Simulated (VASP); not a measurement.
Level of theory: LDA (Ceperley-Alder, Perdew-Zunger), VASP's LDA PAW potentials (set 64) (plane waves; VASP 6.6.1).

VASP input:

INCAR:
```
SYSTEM = NbN
PREC = Accurate
ENCUT = 520
EDIFF = 1E-7
NELM = 100
ALGO = Normal
LREAL = .FALSE.
LASPH = .TRUE.
ISMEAR = -5
LMAXMIX = 4
LWAVE = .FALSE.
LCHARG = .TRUE.
LORBIT = 11
NEDOS = 601
ISIF = 2
```

**KPOINTS**
```
Automatic mesh
0
Gamma
16 16 16
0 0 0
```

**POSCAR**
```
NbN
1
    0.0000000000     2.1776438423     2.1776438423
    2.1776438423     0.0000000000     2.1776438423
    2.1776438423     2.1776438423     0.0000000000
Nb N
1 1
Direct
  0.0000000000   0.0000000000   0.0000000000
  0.5000000000   0.5000000000   0.5000000000
```

POTCAR, in this order: Nb_sv N (LDA.64 set). Program: vasp_std.

### Question
What will the output report for the number of irreducible k-points (NKPTS), largest plane-wave count, number of space-group operations, FFT grid (NGX, NGY, NGZ)?

### Answer

| Item | Value |
|---|---|
| number of irreducible k-points (NKPTS) | 145 |
| largest plane-wave count | 568 |
| number of space-group operations | 48 |
| FFT grid (NGX, NGY, NGZ) | 24 × 24 × 24 |

The compound is NbN in the rock salt structure, the cubic δ form, which competes with hexagonal ones. It was relaxed first. VASP warned that the highest band is occupied, so more bands are needed.
